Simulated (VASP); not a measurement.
# GaP (P1) in VASP: a series of runs, part 2 of 2

VASP 6.6.1.

### Step 3. Single point, PBEsol

Input file INCAR:

```
SYSTEM = GaP
PREC = Accurate
ENCUT = 520
EDIFF = 1E-6
ISMEAR = -1
SIGMA = 0.112
LREAL = Auto
LASPH = .True.
NELM = 80
ALGO = Normal
ISIF = 2
LWAVE = .False.
LCHARG = .False.
GGA = PS
NBANDS = 86
```

Input file KPOINTS:

```
regular mesh
0
Gamma
  2 2 2
  0 0 0
```

Input file POSCAR:

```
GaP
1.0
    0.0000000000      5.4507985914      5.4507985914
    5.4507985914      0.0000000000      5.4507985914
    5.4507985914      5.4507985914      0.0000000000
Ga P
8 8
Direct
   -0.0293560654      0.0327322679     -0.0354412288
    0.0149028621     -0.0136722168      0.5119571845
    0.0151942873      0.4849346303     -0.0146002459
   -0.0026003529      0.4902248643      0.4925623200
    0.4814332168      0.0252424480     -0.0103734341
    0.5353802660     -0.0350445897      0.5033066172
    0.4650555249      0.5166598899      0.0390052937
    0.5182548855      0.4964142326      0.5118556397
    0.1114156008      0.1153498867      0.1246206384
    0.1575556289      0.1168260007      0.6031428138
    0.0923684835      0.6499451302      0.1161484853
    0.1410068611      0.6127188418      0.6089887462
    0.5987773984      0.1427667867      0.1369474560
    0.6421999348      0.1211610535      0.6192455002
    0.6313251063      0.6452682008      0.1326996380
    0.6292569690      0.6016109282      0.6620963772
```

Potentials or basis: VASP PAW PBE potentials, release 64 (Ga_d, P).

The run is started by

```console
cat potpaw_PBE.64/Ga_d/POTCAR potpaw_PBE.64/P/POTCAR > POTCAR
mpirun -np 1 vasp_std > vasp.out
```

OUTCAR:

```text
SYSTEM = GaP
   PREC = Accurate
   ENCUT = 520
   EDIFF = 1E-6
   ISMEAR = -1
   LREAL = Auto
   LASPH = .True.
   NELM = 80
   ISIF = 2
   GGA = PS

 ion  position               nearest neighbor table
   1  0.971  0.033  0.965-  10 2.32  13 2.36  11 2.42   9 2.43
   2  0.015  0.986  0.512-  10 2.30  14 2.35  12 2.36   9 2.45
   3  0.015  0.485  0.985-   9 2.33  12 2.37  11 2.37  15 2.44
   4  0.997  0.490  0.493-  16 2.34  10 2.36  11 2.38  12 2.41
   5  0.481  0.025  0.990-   9 2.34  14 2.35  15 2.41  13 2.41
   6  0.535  0.965  0.503-  16 2.30  13 2.35  10 2.39  14 2.39
[... 8 lines left out ...]
  15  0.631  0.645  0.133-   8 2.39   5 2.41   3 2.44   7 2.46
  16  0.629  0.602  0.662-   6 2.30   8 2.31   4 2.34   7 2.39

  LATTYP: Found a face centered cubic cell.
 ALAT       =    10.9015971828

  Lattice vectors:

 A1 = (   0.0000000000,   5.4507985914,   5.4507985914)
 A2 = (   5.4507985914,   0.0000000000,   5.4507985914)
 A3 = (   5.4507985914,   5.4507985914,   0.0000000000)

Analysis of symmetry for initial positions (statically):
=====================================================================
[... 191 lines left out ...]
  band No.  band energies     occupation
      1     -10.2554      2.00000
      2     -10.2236      2.00000
      3     -10.2015      2.00000
      4     -10.1371      2.00000
      5     -10.1280      2.00000
      6     -10.1126      2.00000
[... 685 lines left out ...]
     83       9.3034      0.00000
     84       9.4065      0.00000
 [bands above 84 left out]

------------------------ aborting loop because EDIFF is reached ----------------------------------------

  FORCE on cell =-STRESS in cart. coord.  units (eV):
  Direction    XX          YY          ZZ          XY          YZ          ZX
  --------------------------------------------------------------------------------------
  -------------------------------------------------------------------------------------
  Total       -1.7660281     -2.2508661     -1.1434470     -0.4710004     -0.3800762      0.1198365
  in kB       -8.7357014    -11.1339645     -5.6560890     -2.3298152     -1.8800561      0.5927743
  external PRESSURE =      -8.5085850 kB  Pullay stress =       0.0000000 kB

 VOLUME and BASIS-vectors are now :
 -----------------------------------------------------------------------------
  energy-cutoff  :      520.00
  volume of cell :      323.90
      direct lattice vectors                 reciprocal lattice vectors
     0.000000000  5.450798591  5.450798591    -0.091729678  0.091729678  0.091729678
     5.450798591  0.000000000  5.450798591     0.091729678 -0.091729678  0.091729678
     5.450798591  5.450798591  0.000000000     0.091729678  0.091729678 -0.091729678

 POSITION                                       TOTAL-FORCE (eV/Angst)
 -----------------------------------------------------------------------------------
      5.43603     10.54840      5.46920         0.405757      1.056983     -0.223681
      8.16685      2.87181      5.45751        -0.723620     -0.634968     -0.090099
      8.01450      5.45404      2.72610         0.591468     -0.412011     -0.135558
      5.35697      8.12148      8.10874         0.059992      0.214735      0.657445
      5.53185      8.01845      2.76179        -0.124864      0.672264     -0.253824
      8.00320      5.66167      8.17803         0.601926     -0.294713      0.415959
[... 8 lines left out ...]
      4.24055      4.16455      6.95845        -0.523525     -0.333838     -0.516110
      6.88821      7.03891      6.70921        -0.050005      0.045907     -0.025828
 -----------------------------------------------------------------------------------
    total drift:                               -0.002997     -0.002525     -0.002562

  FREE ENERGIE OF THE ION-ELECTRON SYSTEM (eV)
  ---------------------------------------------------
  free  energy   TOTEN  =       -77.4248544235 eV

  energy  without entropy=      -77.4199412362  energy(sigma->0) =      -77.42239783
```

It took 6.5 min on 1 thread of Intel Xeon Platinum 8375C at 2.90GHz (Ice Lake), shared host; peak memory 0.53 GiB.

What came out:

```yaml
Free_energy: -77.4249 eV
Pressure: -0.9 GPa
Largest_force: 1.154 eV/Å
Band_gap_on_the_k_mesh: 1.15 eV
```

Forces in eV/Å, atoms in the order of the input:
```
Ga   0.406  1.057 -0.224
Ga  -0.724 -0.635 -0.090
Ga   0.591 -0.412 -0.136
Ga   0.060  0.215  0.657
Ga  -0.125  0.672 -0.254
Ga   0.602 -0.295  0.416
Ga   0.310  0.378  0.534
Ga  -0.452 -0.838 -0.181
P    0.093 -0.041  0.005
P    0.332 -0.182 -0.077
P   -0.216  0.366  0.044
P    0.154  0.243 -0.113
P   -0.550 -0.239  0.102
P    0.093 -0.001 -0.142
P   -0.524 -0.334 -0.516
P   -0.050  0.046 -0.026
```

Levels at points of the mesh, in eV from the valence-band top:
```csv
k point,band 68,band 69,band 70,band 71,band 72,band 73,band 74,band 75,band 76,band 77
"(0.00, 0.00, 0.00)",-1.11,-1.07,-0.16,-0.12,0.00,1.15,1.17,1.20,1.34,1.36
"(0.50, 0.00, 0.00)",-1.95,-0.82,-0.74,-0.66,-0.61,1.62,1.84,1.96,2.04,2.16
"(0.00, 0.50, 0.00)",-1.85,-0.84,-0.77,-0.70,-0.56,1.69,1.85,1.92,2.04,2.15
"(0.00, 0.00, 0.50)",-1.80,-0.93,-0.85,-0.63,-0.46,1.71,1.80,1.90,1.98,2.20
"(0.50, 0.50, 0.50)",-1.87,-0.99,-0.89,-0.60,-0.53,1.57,1.78,1.91,2.06,2.13
"(0.50, 0.50, 0.00)",-1.71,-1.30,-1.23,-1.19,-1.06,1.92,2.02,2.78,2.85,2.88
"(0.00, 0.50, 0.50)",-1.76,-1.28,-1.25,-1.18,-1.05,1.82,1.95,2.68,2.78,2.89
"(0.50, 0.00, 0.50)",-1.76,-1.31,-1.22,-1.13,-1.09,1.73,1.92,2.76,2.80,2.91
```

Caveat: the k points lie up to 0.50 Å⁻¹ apart; the PAW data sets were made with another functional, which shifts forces and pressure a little. A k mesh can miss the band edges.
